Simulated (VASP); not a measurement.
# WSeS in VASP: notebook

Runs on WSeS. Level: PBE+D3(BJ). Tasks: single point.

All numbers are computed with VASP 6.6.1; they aren't measurements. Logs are shortened: lines on timing, memory, paths and dates and some standing lists are left out, and cuts for length are marked.

### 1 The structure

The cell holds a slab with vacuum, 3 atoms: a = 3.222 Å, b = 3.222 Å, c = 32.000 Å, α = 90.00°, β = 90.00°, γ = 120.00°.

The cell was built by a generator and needn't be a form met in nature.

### 2 Single point, PBE+D3(BJ)

Input file INCAR:

```
SYSTEM = WSeS
  PREC = Accurate
  ENCUT = 520
  EDIFF = 1E-7
  ISMEAR = 0
  SIGMA = 0.02
  LREAL = .False.
  LASPH = .True.
  NELM = 60
  ALGO = Normal
  ISIF = 2
  LWAVE = .False.
  LCHARG = .False.
  LDIPOL = .True.
  IDIPOL = 3
  DIPOL = 0.5 0.5 0.500
  GGA = PE
  IVDW = 12
  NBANDS = 20
```

Input file KPOINTS:

```
regular mesh
0
Gamma
  12 12 1
  0 0 0
```

Input file POSCAR:

```
WSeS
1.0
    3.2220000000      0.0000000000      0.0000000000
   -1.6110000000      2.7903338510      0.0000000000
    0.0000000000      0.0000000000     32.0000000000
W S Se
1 1 1
Direct
    0.0000000000      0.0000000000      0.5018806933
    0.3333333333      0.6666666667      0.5509274238
    0.3333333333      0.6666666667      0.4472399238
```

Potentials or basis: VASP PAW PBE potentials, release 64 (W_sv, S, Se).

The run is started by

```console
$ cat potpaw_PBE.64/W_sv/POTCAR potpaw_PBE.64/S/POTCAR potpaw_PBE.64/Se/POTCAR > POTCAR
$ mpirun -np 1 vasp_std > vasp.out
```

OUTCAR:

```text
SYSTEM = WSeS
   PREC = Accurate
   ENCUT = 520
   EDIFF = 1E-7
   ISMEAR = 0
   LREAL = .False.
   LASPH = .True.
   NELM = 60
   ISIF = 2
   GGA = PE
   IVDW = 12
 IVDW          = 12

 ion  position               nearest neighbor table
   1  0.000  0.000  0.502-   2 2.43   2 2.43   2 2.43   3 2.55   3 2.55   3 2.55
   2  0.333  0.667  0.551-   1 2.43   1 2.43   1 2.43
   3  0.333  0.667  0.447-   1 2.55   1 2.55   1 2.55

  LATTYP: Found a hexagonal cell.
 ALAT       =     3.2220000000
 C/A-ratio  =     9.9317194289

  Lattice vectors:

 A1 = (   3.2220000000,   0.0000000000,   0.0000000000)
 A2 = (  -1.6110000000,   2.7903338510,   0.0000000000)
 A3 = (   0.0000000000,   0.0000000000,  32.0000000000)

Analysis of symmetry for initial positions (statically):
=====================================================================
 Subroutine PRICEL returns:
 Original cell was already a primitive cell.

 Routine SETGRP: Setting up the symmetry group for a
 hexagonal supercell.

 Subroutine GETGRP returns: Found  6 space group operations
 (whereof  6 operations were pure point group operations)
 out of a pool of 24 trial point group operations.

The static configuration has the point symmetry C_3v.

Analysis of symmetry for dynamics (positions and initial velocities):
=====================================================================
 Subroutine PRICEL returns:
 Original cell was already a primitive cell.

 Routine SETGRP: Setting up the symmetry group for a
 hexagonal supercell.

 Subroutine GETGRP returns: Found  6 space group operations
 (whereof  6 operations were pure point group operations)
 out of a pool of 24 trial point group operations.

The dynamic configuration has the point symmetry C_3v.

 Subroutine INISYM returns: Found  6 space group operations
 (whereof  6 operations are pure point group operations),
 and found     1 'primitive' translations

----------------------------------------------------------------------------------------

                                     Primitive cell

  volume of cell :     287.6946

  direct lattice vectors                    reciprocal lattice vectors
     3.222000000  0.000000000  0.000000000     0.310366232  0.179190028  0.000000000
    -1.611000000  2.790333851  0.000000000     0.000000000  0.358380055  0.000000000
     0.000000000  0.000000000 32.000000000     0.000000000  0.000000000  0.031250000

  length of vectors
     3.222000000  3.222000000 32.000000000     0.358380055  0.358380055  0.031250000

  position of ions in fractional coordinates (direct lattice)
     0.000000000  0.000000000  0.501880693
     0.333333333  0.666666667  0.550927424
     0.333333333  0.666666667  0.447239924

  ion indices of the primitive-cell ions
   primitive index   ion index
                 1           1
                 2           2
                 3           3

----------------------------------------------------------------------------------------

 KPOINTS: regular mesh

Automatic generation of k-mesh.
 Grid dimensions read from file:
 generate k-points for:   12   12    1

 Generating k-lattice:

  Cartesian coordinates                     Fractional coordinates (reciprocal lattice)
     0.025863853  0.014932502  0.000000000     0.083333333  0.000000000  0.000000000
     0.000000000  0.029865005  0.000000000     0.000000000  0.083333333  0.000000000
     0.000000000  0.000000000  0.031250000     0.000000000  0.000000000  1.000000000

  Length of vectors
     0.029865005  0.029865005  0.031250000

  Shift w.r.t. Gamma in fractional coordinates (k-lattice)
     0.000000000  0.000000000  0.000000000

 Subroutine IBZKPT returns following result:
 ===========================================

 Found     19 irreducible k-points:

 Following reciprocal coordinates:
            Coordinates               Weight
  0.000000  0.000000  0.000000      1.000000
  0.083333  0.000000  0.000000      6.000000
  0.166667  0.000000  0.000000      6.000000
  0.250000  0.000000  0.000000      6.000000
  0.333333  0.000000  0.000000      6.000000
  0.416667 -0.000000  0.000000      6.000000
[... 11 lines left out ...]
  0.333333  0.250000  0.000000     12.000000
  0.333333  0.333333  0.000000      2.000000
   k-points           NKPTS =     19   k-points in BZ     NKDIM =     19   number of bands    NBANDS=     20
   number of dos      NEDOS =    301   number of ions     NIONS =      3
   total plane-waves  NPLWV = 138240
   dimension x,y,z NGX =    24 NGY =   24 NGZ =  240
   dimension x,y,z NGXF=    48 NGYF=   48 NGZF=  480
   ions per type =               1   1   1
   NGX,Y,Z   is equivalent  to a cutoff of  12.38, 12.38, 12.47 a.u.
   NGXF,Y,Z  is equivalent  to a cutoff of  24.77, 24.77, 24.94 a.u.
 SYSTEM =  WSeS
   PREC   = accura    normal or accurate (medium, high low for compatibility)
   ISTART =      0    job   : 0-new  1-cont  2-samecut
   ICHARG =      2    charge: 1-file 2-atom 10-const
   ISPIN  =      1    spin polarized calculation?
   LNONCOLLINEAR =      F non collinear calculations
   LSORBIT =      F    spin-orbit coupling
   LASPH  =      T    aspherical Exc in radial PAW
   ENCUT  =  520.0 eV  38.22 Ry    6.18 a.u.   5.99  5.99 59.50*2*pi/ulx,y,z
   NELM   =     60;   NELMIN=  2; NELMDL= -5     # of ELM steps
   EDIFF  = 0.1E-06   stopping-criterion for ELM
   LREAL  =      F    real-space projection
   EDIFFG = 0.1E-05   stopping-criterion for IOM
   NSW    =      0    number of steps for IOM
   IBRION =     -1    ionic relax: 0-MD 1-quasi-New 2-CG
   NFREE  =      0    steps in history (QN), initial steepest desc. (CG)
   ISIF   =      2    stress and relaxation
   ISYM   =      2    0-nonsym 1-usesym 2-fastsym
   POTIM  = 0.5000    time-step for ionic-motion
   TEBEG  =    0.0;   TEEND  =   0.0 temperature during run
   PSTRESS=    0.0 pullay stress
   NELECT =      26.0000    total number of electrons
   NUPDOWN=      -1.0000    fix difference up-down
   EMIN   =  10.00;   EMAX   =-10.00  energy-range for DOS
   EFERMI =   0.00;   METHOD = LEGACY
   ISMEAR =     0;   SIGMA  =   0.02  broadening in eV -4-tet -1-fermi 0-gaus
   EFERMI_NEDOS =   21; number of points for ismear=-14 and -15
   IALGO  =     38    algorithm
   IMIX   =      4    mixing-type and parameters
     AMIX     =   0.40;   BMIX     =  1.00
     AMIX_MAG =   1.60;   BMIX_MAG =  1.00
  volume/ion in A,a.u.               =      95.90       647.15
  Fermi-wavevector in a.u.,A,eV,Ry     =   0.734664  1.388314  7.343487  0.539731
  Thomas-Fermi vector in A             =   1.827672
   LORBIT       =      0    0 simple, 1 ext, 2 COOP (PROOUT), +10 PAW based schemes
   GGA     = PE    functional components
   LHFCALC =     F    Hartree Fock is set to
   AEXX    =    0.0000 exact exchange contribution
   IVDW    =    12    specifies the selected vdW correction
   LEPSILON=     F    determine dielectric tensor
   LRPA    =     F    only Hartree local field effects (RPA)
 non-spin polarized calculation
 Gauss-broadening in eV      SIGMA  =   0.02
  energy-cutoff  :      520.00
  volume of cell :      287.69
 maximum number of plane-waves:      7848
 NGX is ok and might be reduce to    24
   NGX = 11   NGY = 11   NGZ =119

 number of electron      26.0000004 magnetization

 dipolmoment           0.000000      0.000000      0.035734 electrons x Angstroem

 Free energy of the ion-electron system (eV)
  ---------------------------------------------------
  ext. energy  EPLUGINS =         0.00000000
  ---------------------------------------------------
  free energy    TOTEN  =       -22.60109572 eV

  energy without entropy =      -22.60109572  energy(sigma->0) =      -22.60109572

 E-fermi :  -2.8469     XC(G=0):  -2.5015

 val. band max:       -3.0185540418   @ k =   0.3333   0.3333   0.0000
 cond. band min:      -1.3296053976   @ k =   0.1667   0.1667   0.0000
 fundamental gap:      1.6889486443
 Fermi energy:        -2.8469391787

 k-point     1 :       0.0000    0.0000    0.0000
  band No.  band energies     occupation
      1     -77.0606      2.00000
      2     -41.2993      2.00000
      3     -41.1362      2.00000
      4     -41.1362      2.00000
      5     -17.7749      2.00000
      6     -16.3652      2.00000
[... 12 lines left out ...]
     19       2.0594      0.00000
     20       2.2213      0.00000

 k-point     2 :       0.0833    0.0000    0.0000
  band No.  band energies     occupation
      1     -77.0597      2.00000
      2     -41.2958      2.00000
      3     -41.1556      2.00000
      4     -41.1408      2.00000
      5     -17.6652      2.00000
      6     -16.3123      2.00000
[... 12 lines left out ...]
     19       2.2646      0.00000
     20       2.3834      0.00000

 k-point     3 :       0.1667    0.0000    0.0000
  band No.  band energies     occupation
      1     -77.0571      2.00000
      2     -41.2862      2.00000
      3     -41.2084      2.00000
      4     -41.1532      2.00000
      5     -17.3508      2.00000
      6     -16.1616      2.00000
[... 12 lines left out ...]
     19       2.6909      0.00000
     20       2.8014      0.00000

 k-point     4 :       0.2500    0.0000    0.0000
  band No.  band energies     occupation
      1     -77.0537      2.00000
      2     -41.2797      2.00000
      3     -41.2729      2.00000
      4     -41.1701      2.00000
      5     -16.8772      2.00000
      6     -15.9389      2.00000
[... 314 lines left out ...]
 k-point    18 :       0.3333    0.2500    0.0000
  band No.  band energies     occupation
      1     -77.0456      2.00000
      2     -41.3705      2.00000
      3     -41.2862      2.00000
      4     -41.2419      2.00000
      5     -15.4486      2.00000
      6     -15.2725      2.00000
[... 12 lines left out ...]
     19       4.3815      0.00000
     20       5.6828      0.00000

 k-point    19 :       0.3333    0.3333    0.0000
  band No.  band energies     occupation
      1     -77.0451      2.00000
      2     -41.3471      2.00000
      3     -41.3214      2.00000
      4     -41.2401      2.00000
      5     -15.3573      2.00000
      6     -15.2205      2.00000
[... 12 lines left out ...]
     19       3.8147      0.00000
     20       6.0221      0.00000

------------------------ aborting loop because EDIFF is reached ----------------------------------------

 vacuum level on the upper side and lower side of the slab       (xc-potential included)         0.346        -0.361

 Edisp (eV)   -0.96496

 E8    (eV) :    -0.4467

  FORCE on cell =-STRESS in cart. coord.  units (eV):
  Direction    XX          YY          ZZ          XY          YZ          ZX
  --------------------------------------------------------------------------------------
  -------------------------------------------------------------------------------------
  Total      -0.57692    -0.57692    -1.63038     0.00000     0.00000     0.00000
  in kB      -3.21289    -3.21289    -9.07961     0.00000     0.00000     0.00000
  external pressure =       -5.17 kB  Pullay stress =        0.00 kB

 VOLUME and BASIS-vectors are now :
 -----------------------------------------------------------------------------
  energy-cutoff  :      520.00
  volume of cell :      287.69
      direct lattice vectors                 reciprocal lattice vectors
     3.222000000  0.000000000  0.000000000     0.310366232  0.179190028  0.000000000
    -1.611000000  2.790333851  0.000000000     0.000000000  0.358380055  0.000000000
     0.000000000  0.000000000 32.000000000     0.000000000  0.000000000  0.031250000

 POSITION                                       TOTAL-FORCE (eV/Angst)
 -----------------------------------------------------------------------------------
      0.00000      0.00000     16.06018        -0.000000      0.000000      0.017266
     -0.00000      1.86022     17.62968        -0.000000     -0.000000     -0.494508
     -0.00000      1.86022     14.31168         0.000000      0.000000      0.477242
 -----------------------------------------------------------------------------------
    total drift:                                0.000000     -0.000000     -0.000415

  FREE ENERGIE OF THE ION-ELECTRON SYSTEM (eV)
  ---------------------------------------------------
  free  energy   TOTEN  =       -23.5660541433 eV

  energy  without entropy=      -23.5660541433  energy(sigma->0) =      -23.56605414

 vacuum level on the upper side and lower side of the slab         2.670         1.951
```

It took 2.8 min on 1 thread of AMD EPYC 7R13 (Zen 3), shared host; peak memory 0.43 GiB.

What came out:

| Quantity | Value |
| --- | --- |
| Free energy | -23.5661 eV |
| Largest force | 0.495 eV/Å |
| Band gap on the k mesh | 1.69 eV, indirect (least direct gap 1.87 eV) |
| Dispersion energy per atom | -0.322 eV |

Forces in eV/Å, atoms in the order of the input:
```
W    0.000  0.000  0.017
S    0.000  0.000 -0.495
Se   0.000  0.000  0.477
```

Caveat: spin-orbit coupling is left out, which moves the levels of the heavy elements. A hybrid or GW would open this gap; PBE tends to underestimate it.

### 3 Single point, PBE+D3(BJ)

This run uses another cell than the first one, of 98.41 Å³/atom, 1.026 times its volume.

Input file INCAR:

```
ALGO = Normal
DIPOL = 0.5 0.5 0.500
EDIFF = 1E-7
ENCUT = 520
GGA = PE
IDIPOL = 3
ISIF = 2
ISMEAR = 0
IVDW = 12
LASPH = T
LCHARG = T
LDIPOL = T
LELF = T
LREAL = F
LVACPOTAV = T
LVHAR = T
LWAVE = F
NBANDS = 20
NELM = 80
PREC = Accurate
SIGMA = 0.02
```

Input file KPOINTS:

```
k-points
0
Gamma
  12 12 1
```

Input file POSCAR:

```
WSeS
1.0
    3.2640000000      0.0000000000      0.0000000000
   -1.6320000000      2.8267069180      0.0000000000
    0.0000000000      0.0000000000     32.0000000000
W S Se
1 1 1
Direct
    0.0000000000      0.0000000000      0.5016893361
    0.3333333333      0.6666666667      0.5473805488
    0.3333333333      0.6666666667      0.4507867988
```

Potentials or basis: VASP PAW PBE potentials, release 64 (W_sv, S, Se).

The run is started by

```console
$ cat potpaw_PBE.64/W_sv/POTCAR potpaw_PBE.64/S/POTCAR potpaw_PBE.64/Se/POTCAR > POTCAR
$ mpirun -np 1 vasp_std > vasp.out
```

Run time: 2.8 min. Hardware: 1 thread of AMD EPYC 7R13 (Zen 3), shared host; peak memory 0.42 GiB.

Results (log left out):

* Free energy: -23.4668 eV
* Largest force: 1.499 eV/Å
* Band gap on the k mesh: 1.17 eV, indirect (least direct gap 1.49 eV)
* Dispersion energy per atom: -0.321 eV
* Ionisation potential of the upper face: 5.60 eV

Forces on the atoms (eV/Å):
```
W    0.000  0.000  0.156
S    0.000  0.000  1.343
Se   0.000  0.000 -1.499
```

Levels at points of the mesh, in eV from the valence-band top:
```
           k point  band 9  band 10  band 11  band 12  band 13  band 14  band 15  band 16  band 17  band 18
(0.00, 0.00, 0.00)   -3.36    -2.17    -1.85    -1.85     0.00     2.70     2.70     3.11     3.11     4.28
(0.50, 0.00, 0.00)   -4.60    -3.74    -2.12    -1.53    -1.12     2.25     2.69     3.74     4.65     4.69
```

Caveat: spin-orbit coupling is left out, which moves the levels of the heavy elements.
